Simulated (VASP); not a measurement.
A convergence study with VASP on Si (diamond): a few settings are varied, all else stays as given below, so the limit is that of these other settings. The cell's lengths are 1 % over those of the tabulated start and one atom is moved, so it is off equilibrium.

```yaml
crystal:
  lattice:
    - [0.00000, 2.74266, 2.74266]
    - [2.74266, 0.00000, 2.74266]
    - [2.74266, 2.74266, 0.00000]
  atoms:
    - { symbol: Si, position: [0.00000, 0.00000, 0.00000] }
    - { symbol: Si, position: [0.23895, 0.26105, 0.26105] }
```

Level of theory: PBE GGA, VASP's PBE PAW potentials (set 64) (plane waves; VASP 6.6.1). The last row used: 550 eV cut-off, 7×7×7 Γ-centred mesh, Gaussian smearing of 0.050 eV, potentials Si.

```json
[
 {"setting": "ALGO = Normal, EDIFF = 1E-2", "E (eV/atom)": "-5.4080", "pressure (GPa)": "-0.64", "largest force (eV/Å)": "0.776", "electronic steps": "8"},
 {"setting": "ALGO = Normal, EDIFF = 1E-3", "E (eV/atom)": "-5.4081", "pressure (GPa)": "-0.65", "largest force (eV/Å)": "0.776", "electronic steps": "9"},
 {"setting": "ALGO = Normal, EDIFF = 1E-4", "E (eV/atom)": "-5.4081", "pressure (GPa)": "-0.66", "largest force (eV/Å)": "0.776", "electronic steps": "10"},
 {"setting": "ALGO = Normal, EDIFF = 1E-5", "E (eV/atom)": "-5.4081", "pressure (GPa)": "-0.66", "largest force (eV/Å)": "0.776", "electronic steps": "11"},
 {"setting": "ALGO = Normal, EDIFF = 1E-6", "E (eV/atom)": "-5.4081", "pressure (GPa)": "-0.66", "largest force (eV/Å)": "0.776", "electronic steps": "11"},
 {"setting": "ALGO = Normal, EDIFF = 1E-7", "E (eV/atom)": "-5.4081", "pressure (GPa)": "-0.66", "largest force (eV/Å)": "0.776", "electronic steps": "13"},
 {"setting": "ALGO = Normal, EDIFF = 1E-8", "E (eV/atom)": "-5.4081", "pressure (GPa)": "-0.66", "largest force (eV/Å)": "0.776", "electronic steps": "14"},
 {"setting": "ALGO = Normal, EDIFF = 1E-9", "E (eV/atom)": "-5.4081", "pressure (GPa)": "-0.66", "largest force (eV/Å)": "0.776", "electronic steps": "16"},
 {"setting": "ALGO = Fast, EDIFF = 1E-2", "E (eV/atom)": "-5.4080", "pressure (GPa)": "-0.48", "largest force (eV/Å)": "0.775", "electronic steps": "8"},
 {"setting": "ALGO = Fast, EDIFF = 1E-3", "E (eV/atom)": "-5.4081", "pressure (GPa)": "-0.78", "largest force (eV/Å)": "0.775", "electronic steps": "9"},
 {"setting": "ALGO = Fast, EDIFF = 1E-4", "E (eV/atom)": "-5.4081", "pressure (GPa)": "-0.65", "largest force (eV/Å)": "0.776", "electronic steps": "10"},
 {"setting": "ALGO = Fast, EDIFF = 1E-5", "E (eV/atom)": "-5.4081", "pressure (GPa)": "-0.67", "largest force (eV/Å)": "0.776", "electronic steps": "12"},
 {"setting": "ALGO = Fast, EDIFF = 1E-6", "E (eV/atom)": "-5.4081", "pressure (GPa)": "-0.66", "largest force (eV/Å)": "0.776", "electronic steps": "14"},
 {"setting": "ALGO = Fast, EDIFF = 1E-7", "E (eV/atom)": "-5.4081", "pressure (GPa)": "-0.66", "largest force (eV/Å)": "0.776", "electronic steps": "15"},
 {"setting": "ALGO = Fast, EDIFF = 1E-8", "E (eV/atom)": "-5.4081", "pressure (GPa)": "-0.66", "largest force (eV/Å)": "0.776", "electronic steps": "18"},
 {"setting": "ALGO = Fast, EDIFF = 1E-9", "E (eV/atom)": "-5.4081", "pressure (GPa)": "-0.66", "largest force (eV/Å)": "0.776", "electronic steps": "21"},
 {"setting": "ALGO = All, EDIFF = 1E-2", "E (eV/atom)": "-5.4075", "pressure (GPa)": "-0.65", "largest force (eV/Å)": "0.775", "electronic steps": "8"},
 {"setting": "ALGO = All, EDIFF = 1E-3", "E (eV/atom)": "-5.4081", "pressure (GPa)": "-0.66", "largest force (eV/Å)": "0.776", "electronic steps": "10"},
 {"setting": "ALGO = All, EDIFF = 1E-4", "E (eV/atom)": "-5.4081", "pressure (GPa)": "-0.66", "largest force (eV/Å)": "0.776", "electronic steps": "11"},
 {"setting": "ALGO = All, EDIFF = 1E-5", "E (eV/atom)": "-5.4081", "pressure (GPa)": "-0.66", "largest force (eV/Å)": "0.776", "electronic steps": "11"},
 {"setting": "ALGO = All, EDIFF = 1E-6", "E (eV/atom)": "-5.4081", "pressure (GPa)": "-0.66", "largest force (eV/Å)": "0.776", "electronic steps": "12"},
 {"setting": "ALGO = All, EDIFF = 1E-7", "E (eV/atom)": "-5.4081", "pressure (GPa)": "-0.66", "largest force (eV/Å)": "0.776", "electronic steps": "14"},
 {"setting": "ALGO = All, EDIFF = 1E-8", "E (eV/atom)": "-5.4081", "pressure (GPa)": "-0.66", "largest force (eV/Å)": "0.776", "electronic steps": "16"},
 {"setting": "ALGO = All, EDIFF = 1E-9", "E (eV/atom)": "-5.4081", "pressure (GPa)": "-0.66", "largest force (eV/Å)": "0.776", "electronic steps": "16"}
]
```

Left out are rungs that failed or repeat a setting and relaxations that didn't move; long series are thinned to 24 rows.

The compound is Si in the diamond structure. The cell was not relaxed at this level, it is distorted from the ideal structure.
